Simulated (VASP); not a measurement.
# Ca33O31 (a cell with a defect) in VASP: relaxation of the atoms with PBEsol

Aim: the relaxation of the atoms of Ca33O31 (a cell with a defect) with PBEsol.

All numbers are computed with VASP 6.6.1; they aren't measurements. Logs are shortened: lines on timing, memory, paths and dates and some standing lists are left out, and cuts for length are marked.

### 1 The cell of the first run

The cell holds a defect, 64 atoms: a = 9.535 Å, b = 9.535 Å, c = 9.535 Å, α = 90.00°, β = 90.00°, γ = 90.00°.

### 2 Relaxation of the atoms, PBEsol

Input file INCAR:

```
ALGO     = Normal         # electronic algorithm
EDIFF    = 1E-7           # SCF threshold, eV
EDIFFG   = -0.03          # ionic threshold
ENCUT    = 520            # plane-wave cutoff, eV
GGA      = PS             # functional
GGA_COMPAT= F            
IBRION   = 2              # ionic algorithm
ISIF     = 2              # what is computed and relaxed
ISMEAR   = -1             # smearing method
ISYM     = -1           
KPAR     = 1            
LASPH    = T              # aspherical terms in the spheres
LCHARG   = F              # write CHGCAR
LREAL    = Auto         
LWAVE    = F              # write WAVECAR
NELM     = 120            # most SCF steps
NELMIN   = 4            
NSW      = 100            # ionic steps
PREC     = Accurate       # precision mode
SIGMA    = 0.05           # smearing width, eV
```

Input file KPOINTS:

```
explicit points
1
Reciprocal
  0.25000000   0.25000000   0.25000000 1
```

Input file POSCAR:

```
Ca33O31
1.0
    9.5352000000      0.0000000000      0.0000000000
    0.0000000000      9.5352000000      0.0000000000
    0.0000000000      0.0000000000      9.5352000000
O Ca
31 33
Direct
    0.2490690000      0.9997650000      0.0034930000
    0.2459840000      0.0017640000      0.5010540000
    0.2505890000      0.4980870000      0.0006500000
    0.7485250000      0.0025750000      0.0019300000
    0.7514280000      0.0024270000      0.5026400000
    0.7523380000      0.4990660000      0.9948190000
    0.7487150000      0.5042360000      0.4993240000
    0.9998250000      0.2509010000      0.0009050000
    0.9975840000      0.2533090000      0.5021940000
    0.9968290000      0.7509030000      0.9940350000
    0.9998630000      0.7480850000      0.4960270000
    0.4994510000      0.2461490000      0.0007810000
    0.4992660000      0.2491980000      0.5033710000
    0.5021180000      0.7468350000      0.0005010000
    0.4984630000      0.7490140000      0.4961540000
    0.0030590000      0.0007700000      0.2522630000
    0.9979830000      0.0019940000      0.7498800000
    0.0011550000      0.5040390000      0.2525060000
    0.0006970000      0.4991620000      0.7489020000
    0.5005220000      0.9997160000      0.2488440000
    0.5001970000      0.0002540000      0.7515710000
    0.4996650000      0.5016220000      0.2465860000
    0.4993550000      0.4974240000      0.7550690000
    0.2488440000      0.2482970000      0.2496700000
    0.2500790000      0.2497890000      0.7462040000
    0.2561900000      0.7487250000      0.2529590000
    0.2503280000      0.7496640000      0.7493960000
    0.7470800000      0.2512130000      0.2453170000
    0.7506210000      0.2474460000      0.7477490000
    0.7501710000      0.7494700000      0.2496000000
    0.7502200000      0.7483130000      0.7506090000
    0.2481600000      0.4975650000      0.5034010000
    0.9949530000      0.0015070000      0.0027250000
    0.0021950000      0.9977240000      0.4972540000
    0.9995000000      0.4994820000      0.9975760000
    0.9980450000      0.5034450000      0.5018280000
    0.4988950000      0.9954400000      0.9983580000
    0.5004890000      0.9972000000      0.4998150000
    0.4980140000      0.5003230000      0.9967060000
    0.5015100000      0.4976170000      0.4986830000
    0.2487230000      0.2467600000      0.9992310000
    0.2537810000      0.2514690000      0.5018710000
    0.2524850000      0.7501850000      0.9972490000
    0.2463310000      0.7522380000      0.4996890000
    0.7500230000      0.2489320000      0.9981840000
    0.7443640000      0.2533960000      0.4964070000
    0.7512110000      0.7512440000      0.0004960000
    0.7447470000      0.7535580000      0.4984590000
    0.2507490000      0.9981730000      0.2525540000
    0.2514740000      0.0010020000      0.7514250000
    0.2488420000      0.5028650000      0.2506180000
    0.2511740000      0.4976390000      0.7491830000
    0.7488630000      0.9998890000      0.2491170000
    0.7552610000      0.0016980000      0.7479870000
    0.7488490000      0.5017200000      0.2510300000
    0.7494360000      0.4971520000      0.7470710000
    0.9998890000      0.2501080000      0.2501370000
    0.9992140000      0.2501110000      0.7483860000
    0.9975140000      0.7466380000      0.2525380000
    0.9997890000      0.7507380000      0.7509490000
    0.4983450000      0.2486160000      0.2453550000
    0.5002530000      0.2478380000      0.7506560000
    0.5008280000      0.7513870000      0.2505710000
    0.5050050000      0.7507420000      0.7478290000
```

Potentials or basis: VASP PAW PBE potentials, release 64 (O, Ca_sv).

Started as:

```console
> cat potpaw_PBE.64/O/POTCAR potpaw_PBE.64/Ca_sv/POTCAR > POTCAR
> mpirun -np 4 vasp_std > vasp.out
```

OUTCAR:

```text
EDIFF = 1E-7
   EDIFFG = -0.03
   ENCUT = 520
   GGA = PS
   IBRION = 2
   ISIF = 2
   ISMEAR = -1
   ISYM = -1
   LASPH = T
   LREAL = Auto
   NELM = 120
   NELMIN = 4
   NSW = 100
   PREC = Accurate

 ion  position               nearest neighbor table
   1  0.249  1.000  0.003-  41 2.36  49 2.37  43 2.38  37 2.38  50 2.40  33 2.42
   2  0.246  0.002  0.501-  34 2.33  49 2.37  44 2.38  42 2.38  50 2.39  38 2.43
   3  0.251  0.498  0.001-  39 2.36  51 2.38  35 2.39  41 2.40  52 2.40  43 2.40
   4  0.749  0.003  0.002-  45 2.35  33 2.35  53 2.36  37 2.38  47 2.40  54 2.42
   5  0.751  0.002  0.503-  54 2.34  48 2.37  34 2.39  38 2.39  46 2.39  53 2.42
   6  0.752  0.499  0.995-  35 2.36  56 2.36  45 2.39  47 2.41  39 2.43  55 2.44
[... 56 lines left out ...]
  63  0.501  0.751  0.251-  26 2.33  15 2.34  20 2.37  30 2.38  22 2.38  14 2.38
  64  0.505  0.751  0.748-  31 2.34  21 2.38  15 2.40  14 2.41  23 2.42  27 2.43

IMPORTANT INFORMATION: All symmetrisations will be switched off!
NOSYMM: (Re-)initialisation of all symmetry stuff for point group C_1.

----------------------------------------------------------------------------------------

                                     Primitive cell

  volume of cell :     866.9408

  direct lattice vectors                    reciprocal lattice vectors
     9.535200000  0.000000000  0.000000000     0.104874570  0.000000000  0.000000000
     0.000000000  9.535200000  0.000000000     0.000000000  0.104874570  0.000000000
     0.000000000  0.000000000  9.535200000     0.000000000  0.000000000  0.104874570

  length of vectors
     9.535200000  9.535200000  9.535200000     0.104874570  0.104874570  0.104874570

  position of ions in fractional coordinates (direct lattice)
     0.249069000  0.999765000  0.003493000
     0.245984000  0.001764000  0.501054000
     0.250589000  0.498087000  0.000650000
     0.748525000  0.002575000  0.001930000
     0.751428000  0.002427000  0.502640000
     0.752338000  0.499066000  0.994819000
[... 56 lines left out ...]
     0.500828000  0.751387000  0.250571000
     0.505005000  0.750742000  0.747829000

  ion indices of the primitive-cell ions
   primitive index   ion index
                 1           1
                 2           2
                 3           3
                 4           4
                 5           5
                 6           6
[... 56 lines left out ...]
                63          63
                64          64

----------------------------------------------------------------------------------------

 KPOINTS: explicit points

Read explicit list of k-points.

 Found      1 k-points:

 Following reciprocal coordinates:
            Coordinates               Weight
  0.250000  0.250000  0.250000      1.000000
   k-points           NKPTS =      1   k-points in BZ     NKDIM =      1   number of bands    NBANDS=    312
   number of dos      NEDOS =    301   number of ions     NIONS =     64
   total plane-waves  NPLWV = 373248
   dimension x,y,z NGX =    72 NGY =   72 NGZ =   72
   dimension x,y,z NGXF=   144 NGYF=  144 NGZF=  144
   ions per type =              31  33
   NGX,Y,Z   is equivalent  to a cutoff of  12.55, 12.55, 12.55 a.u.
   NGXF,Y,Z  is equivalent  to a cutoff of  25.11, 25.11, 25.11 a.u.
 SYSTEM =  unknown system
   PREC   = accura    normal or accurate (medium, high low for compatibility)
   ISTART =      0    job   : 0-new  1-cont  2-samecut
   ICHARG =      2    charge: 1-file 2-atom 10-const
   ISPIN  =      1    spin polarized calculation?
   LNONCOLLINEAR =      F non collinear calculations
   LSORBIT =      F    spin-orbit coupling
   LASPH  =      T    aspherical Exc in radial PAW
   ENCUT  =  520.0 eV  38.22 Ry    6.18 a.u.  17.73 17.73 17.73*2*pi/ulx,y,z
   NELM   =    120;   NELMIN=  4; NELMDL= -5     # of ELM steps
   EDIFF  = 0.1E-06   stopping-criterion for ELM
   LREAL  =      T    real-space projection
   EDIFFG = -.3E-01   stopping-criterion for IOM
   NSW    =    100    number of steps for IOM
   IBRION =      2    ionic relax: 0-MD 1-quasi-New 2-CG
   NFREE  =      1    steps in history (QN), initial steepest desc. (CG)
   ISIF   =      2    stress and relaxation
   ISYM   =     -1    0-nonsym 1-usesym 2-fastsym
   POTIM  = 0.5000    time-step for ionic-motion
   TEBEG  =    0.0;   TEEND  =   0.0 temperature during run
   PSTRESS=    0.0 pullay stress
   NELECT =     516.0000    total number of electrons
   NUPDOWN=      -1.0000    fix difference up-down
   EMIN   =  10.00;   EMAX   =-10.00  energy-range for DOS
   EFERMI =   0.00;   METHOD = LEGACY
   ISMEAR =    -1;   SIGMA  =   0.05  broadening in eV -4-tet -1-fermi 0-gaus
   EFERMI_NEDOS =   21; number of points for ismear=-14 and -15
   IALGO  =     38    algorithm
   IMIX   =      4    mixing-type and parameters
     AMIX     =   0.40;   BMIX     =  1.00
     AMIX_MAG =   1.60;   BMIX_MAG =  1.00
  volume/ion in A,a.u.               =      13.55        91.41
  Fermi-wavevector in a.u.,A,eV,Ry     =   1.377088  2.602318 25.801687  1.896370
  Thomas-Fermi vector in A             =   2.502273
   LORBIT       =      0    0 simple, 1 ext, 2 COOP (PROOUT), +10 PAW based schemes
   GGA     = PS    functional components
   LHFCALC =     F    Hartree Fock is set to
   AEXX    =    0.0000 exact exchange contribution
   IVDW    =     0    specifies the selected vdW correction
   LEPSILON=     F    determine dielectric tensor
   LRPA    =     F    only Hartree local field effects (RPA)
 conjugate gradient relaxation of ions
 non-spin polarized calculation
  energy-cutoff  :      520.00
  volume of cell :      866.94
 maximum number of plane-waves:     23336
 NGX is ok and might be reduce to    70
   NGX = 35   NGY = 35   NGZ = 35

--------------------------------------- Ionic step        1  -------------------------------------------

 number of electron     515.9999956 magnetization

 Free energy of the ion-electron system (eV)
  ---------------------------------------------------
  ext. energy  EPLUGINS =         0.00000000
  ---------------------------------------------------
  free energy    TOTEN  =      -408.44890017 eV

  energy without entropy =     -408.26120576  energy(sigma->0) =     -408.35505297

------------------------ aborting loop because EDIFF is reached ----------------------------------------

  FORCE on cell =-STRESS in cart. coord.  units (eV):
  Direction    XX          YY          ZZ          XY          YZ          ZX
  --------------------------------------------------------------------------------------
  -------------------------------------------------------------------------------------
  Total        9.1179616      9.0642086      9.8305772     -0.4469674     -0.0812540     -0.0051759
  in kB       16.8507377     16.7513978     18.1677097     -0.8260322     -0.1501640     -0.0095654
  external PRESSURE =      17.2566151 kB  Pullay stress =       0.0000000 kB
[... 275 lines left out ...]
  FREE ENERGIE OF THE ION-ELECTRON SYSTEM (eV)
  ---------------------------------------------------
  free  energy   TOTEN  =      -409.6263952657 eV

  energy  without entropy=     -409.4353869292  energy(sigma->0) =     -409.53089110

[... ionic steps 4 to 8 ...]

--------------------------------------- Ionic step        9  -------------------------------------------

 number of electron     515.9999807 magnetization

------------------------ aborting loop because EDIFF is reached ----------------------------------------

  FORCE on cell =-STRESS in cart. coord.  units (eV):
  Direction    XX          YY          ZZ          XY          YZ          ZX
  --------------------------------------------------------------------------------------
  -------------------------------------------------------------------------------------
  Total       10.2740441     10.2571901     10.2605857     -0.0961764      0.0883517      0.0508847
  in kB       18.9872727     18.9561252     18.9624004     -0.1777418      0.1632811      0.0940391
  external PRESSURE =      18.9685994 kB  Pullay stress =       0.0000000 kB
[... 181 lines left out ...]
  energy  without entropy=     -409.5968835154  energy(sigma->0) =     -409.69379914

--------------------------------------- Ionic step       11  -------------------------------------------

 number of electron     515.9999790 magnetization

 Free energy of the ion-electron system (eV)
  ---------------------------------------------------
  ext. energy  EPLUGINS =         0.00000000
  ---------------------------------------------------
  free energy    TOTEN  =      -409.79247757 eV

  energy without entropy =     -409.59851849  energy(sigma->0) =     -409.69549803

 E-fermi :   5.6896     XC(G=0): -10.9253

 val. band max:        5.6608161276   @ k =   0.2500   0.2500   0.2500
 cond. band min:       5.9518258277   @ k =   0.2500   0.2500   0.2500
 fundamental gap:      0.2910097001
 Fermi energy:         5.6896341547

 k-point     1 :       0.2500    0.2500    0.2500
  band No.  band energies     occupation
      1     -35.9265      2.00000
      2     -34.8828      2.00000
      3     -34.8810      2.00000
      4     -34.8793      2.00000
      5     -34.8635      2.00000
      6     -34.8613      2.00000
[... 262 lines left out ...]
    269       7.4655      0.00000
    270       7.4682      0.00000
 [bands above 270 left out]

------------------------ aborting loop because EDIFF is reached ----------------------------------------

  FORCE on cell =-STRESS in cart. coord.  units (eV):
  Direction    XX          YY          ZZ          XY          YZ          ZX
  --------------------------------------------------------------------------------------
  -------------------------------------------------------------------------------------
  Total       10.2555412     10.2456879     10.2459261     -0.1123350      0.0068480     -0.0050759
  in kB       18.9530778     18.9348681     18.9353083     -0.2076042      0.0126557     -0.0093807
  external PRESSURE =      18.9410847 kB  Pullay stress =       0.0000000 kB
[... 79 lines left out ...]
  FREE ENERGIE OF THE ION-ELECTRON SYSTEM (eV)
  ---------------------------------------------------
  free  energy   TOTEN  =      -409.7924775696 eV

  energy  without entropy=     -409.5985184866  energy(sigma->0) =     -409.69549803

 reached required accuracy - stopping structural energy minimisation
```

Run time: 52 min. Hardware: 4 MPI ranks of AMD EPYC 7R43 (Zen 3), shared host; peak memory 0.34 GiB.

What came out:

```yaml
Free_energy: -409.7925 eV
Energy_gained_by_relaxing: 21.0 meV/atom
Ionic_steps: 11
Pressure_after_relaxing: 1.9 GPa
Largest_force_after_relaxing: 0.023 eV/Å
Band_gap_on_the_k_mesh: zero (filled and empty bands touch)
```

Forces on the atoms (eV/Å):
```
O   -0.003 -0.001 -0.001
O   -0.002  0.002 -0.006
O   -0.003  0.009  0.006
O   -0.007  0.002  0.008
O    0.003 -0.004  0.004
O    0.003 -0.001  0.003
O    0.006 -0.001  0.006
O    0.009  0.007  0.006
O    0.003 -0.004 -0.002
O   -0.001  0.002 -0.012
O   -0.005 -0.017 -0.001
O   -0.001  0.008  0.003
O    0.005  0.001  0.005
O   -0.006  0.001 -0.005
O   -0.009 -0.005  0.002
O    0.010 -0.004  0.003
O    0.002 -0.001 -0.008
O    0.002 -0.010  0.014
O   -0.003 -0.004  0.007
O    0.001  0.009  0.003
O   -0.006  0.001 -0.010
O    0.002 -0.001  0.000
O   -0.018  0.011 -0.002
O    0.003  0.009  0.010
O    0.000  0.001 -0.004
O    0.004  0.011 -0.012
O    0.001 -0.005 -0.012
O    0.002  0.004  0.005
O    0.002  0.000 -0.006
O   -0.001 -0.014  0.016
O   -0.008 -0.002  0.006
Ca   0.021  0.002 -0.010
Ca   0.000  0.001  0.003
Ca   0.001 -0.009 -0.006
Ca   0.003 -0.003  0.002
Ca   0.000 -0.001  0.010
Ca   0.005  0.003 -0.010
Ca  -0.007  0.002 -0.002
Ca  -0.007  0.006  0.000
Ca   0.023 -0.003  0.003
Ca  -0.004  0.010 -0.004
Ca   0.015 -0.011  0.003
Ca  -0.011  0.008 -0.012
Ca  -0.002  0.006 -0.004
Ca   0.001  0.002  0.000
Ca  -0.001 -0.007 -0.006
Ca  -0.005 -0.003  0.004
Ca  -0.001 -0.008  0.003
Ca   0.004 -0.007 -0.004
Ca  -0.003 -0.001 -0.010
Ca  -0.001  0.008 -0.008
Ca  -0.005 -0.002  0.010
Ca  -0.001 -0.002  0.007
Ca  -0.005  0.004  0.002
Ca   0.003 -0.005  0.008
Ca  -0.011 -0.001  0.001
Ca   0.006  0.008  0.007
Ca   0.007 -0.002  0.002
Ca   0.001 -0.003 -0.005
Ca  -0.007 -0.002 -0.006
Ca   0.002  0.003 -0.001
Ca   0.003 -0.001  0.003
Ca  -0.003  0.002  0.007
Ca  -0.008  0.001 -0.013
```

The path:
```csv
step,energy change (eV),largest force (eV/Å),pressure (GPa)
1,0.0000,2.4436,1.73
2,-1.0067,0.8268,1.66
3,-1.1775,0.4874,1.82
4,-1.1785,0.4753,1.80
5,-1.3034,0.1823,1.84
6,-1.3189,0.1429,1.88
7,-1.3354,0.0636,1.90
8,-1.3377,0.0650,1.90
9,-1.3408,0.0454,1.90
10,-1.3418,0.0548,1.89
11,-1.3436,0.0232,1.89
```

Caveat: the PAW data sets were made with another functional, which shifts forces and pressure a little.

The gap in the log of VASP goes by the Fermi energy; the results here count the filled bands.